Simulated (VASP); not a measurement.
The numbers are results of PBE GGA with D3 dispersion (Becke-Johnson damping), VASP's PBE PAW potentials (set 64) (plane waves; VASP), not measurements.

VASP ran on this input.

### INCAR
```
SYSTEM = Na
PREC = Accurate; ENCUT = 520; LREAL = .FALSE.
LASPH = .TRUE.
EDIFF = 1E-6; NELM = 100; ALGO = Normal
ISMEAR = 1; SIGMA = 0.1
GGA = PE; IVDW = 12
IBRION = 2; NSW = 60; ISIF = 3
EDIFFG = -0.01
LWAVE = .FALSE.; LCHARG = .FALSE.
```

**POSCAR**
```
Na
1
   -2.0364408668     2.0364408668     2.0364408668
    2.0364408668    -2.0364408668     2.0364408668
    2.0364408668     2.0364408668    -2.0364408668
Na
1
Direct
  0.0000000000   0.0000000000   0.0000000000
```

**KPOINTS**
```
K-points
0
Gamma
 11 11 11
0 0 0
```

POTCAR, in this order: Na_pv (PBE.64 set). Program: vasp_std.

The run wrote:

OSZICAR:
```
       N       E                     dE             d eps       ncg     rms          rms(c)
DAV:   1     0.203000879057E+02    0.20300E+02   -0.40151E+03   784   0.865E+02
DAV:   2    -0.942033868629E+00   -0.21242E+02   -0.21243E+02   847   0.141E+02
DAV:   3    -0.130489387788E+01   -0.36286E+00   -0.36286E+00  1050   0.261E+01
DAV:   4    -0.130736479569E+01   -0.24709E-02   -0.24709E-02   980   0.189E+00
DAV:   5    -0.130739818409E+01   -0.33388E-04   -0.33388E-04   987   0.184E-01    0.213E-01
DAV:   6    -0.130677792247E+01    0.62026E-03   -0.56675E-04   966   0.380E-01    0.142E-01
DAV:   7    -0.130634728635E+01    0.43064E-03   -0.11190E-03   889   0.455E-01    0.166E-02
DAV:   8    -0.130634170725E+01    0.55791E-05   -0.45452E-05   959   0.153E-01    0.211E-03
DAV:   9    -0.130634174190E+01   -0.34649E-07   -0.18295E-07   455   0.623E-03
   1 F= -.14749636E+01 E0= -.14748321E+01  d E =-.147496E+01
```

**OUTCAR**
```
------------------------ aborting loop because EDIFF is reached ----------------------------------------
 Edisp (eV)   -0.16862
  FORCE on cell =-STRESS in cart. coord.  units (eV):
  Direction    XX          YY          ZZ          XY          YZ          ZX
  --------------------------------------------------------------------------------------
  Total      -0.00038    -0.00038    -0.00038    -0.00000     0.00000     0.00000
  in kB      -0.01793    -0.01793    -0.01793    -0.00000     0.00000     0.00000
  external pressure =       -0.02 kB  Pullay stress =        0.00 kB
  volume of cell :       33.78
      direct lattice vectors                 reciprocal lattice vectors
    -2.036440867  2.036440867  2.036440867     0.000000000  0.245526403  0.245526403
     2.036440867 -2.036440867  2.036440867     0.245526403  0.000000000  0.245526403
     2.036440867  2.036440867 -2.036440867     0.245526403  0.245526403  0.000000000
 POSITION                                       TOTAL-FORCE (eV/Angst)
 -----------------------------------------------------------------------------------
      0.00000      0.00000      0.00000         0.000000     -0.000000      0.000000
 -----------------------------------------------------------------------------------
    total drift:                               -0.000000     -0.000000      0.000000
  FREE ENERGIE OF THE ION-ELECTRON SYSTEM (eV)
  ---------------------------------------------------
  free  energy   TOTEN  =        -1.4749636458 eV

  energy  without entropy=       -1.4745691321  energy(sigma->0) =       -1.47483214

 reached required accuracy - stopping structural energy minimisation
```
(Selected blocks of OUTCAR.)

**OUTCAR**
```
 val. band max:        0.5799289522   @ k =  -0.3636   0.4545   0.0909

 cond. band min:       0.7233826873   @ k =   0.1818   0.1818   0.1818


 Fermi energy:         0.6187148756

 k-point     1 :       0.0000    0.0000    0.0000
  band No.  band energies     occupation
      1     -24.2249      2.00000
      2     -24.2249      2.00000
      3     -24.2249      2.00000
      4      -2.8690      2.00000
      5      12.9594      0.00000
      6      12.9594      0.00000
      7      12.9594      0.00000

 k-point     2 :       0.0909    0.0000    0.0000
  band No.  band energies     occupation
      1     -24.2288      2.00000
      2     -24.2262      2.00000
      3     -24.2249      2.00000
      4      -2.7135      2.00000
      5      11.1908      0.00000
      6      12.0935      0.00000
      7      12.4868      0.00000

 k-point     3 :       0.1818    0.0000    0.0000
  band No.  band energies     occupation
      1     -24.2395      2.00000
      2     -24.2297      2.00000
      3     -24.2249      2.00000
      4      -2.2501      2.00000
      5       8.7093      0.00000
      6      10.9889      0.00000
      7      11.7307      0.00000

 k-point     4 :       0.2727    0.0000    0.0000
  band No.  band energies     occupation
      1     -24.2533      2.00000
      2     -24.2342      2.00000
      3     -24.2248      2.00000
      4      -1.4879      2.00000
      5       6.4099      0.00000
      6      10.1223      0.00000
      7      11.1008      0.00000

 k-point     5 :       0.3636    0.0000    0.0000
  band No.  band energies     occupation
      1     -24.2659      2.00000
      2     -24.2385      2.00000
      3     -24.2248      2.00000
      4      -0.4412      2.00000
      5       4.3402      0.00000
      6       9.5375      0.00000
      7      10.6706      0.00000

 k-point     6 :       0.4545    0.0000    0.0000
  band No.  band energies     occupation
      1     -24.2733      2.00000
...
```

The compound is Na in the bcc structure. It is a metal: the space between "val. band max" and "cond. band min" in the log comes from the finite k-mesh and is no band gap. It was relaxed first, which changed the volume by -13 % from that of a generated starting cell. The start is the result of an earlier pass.
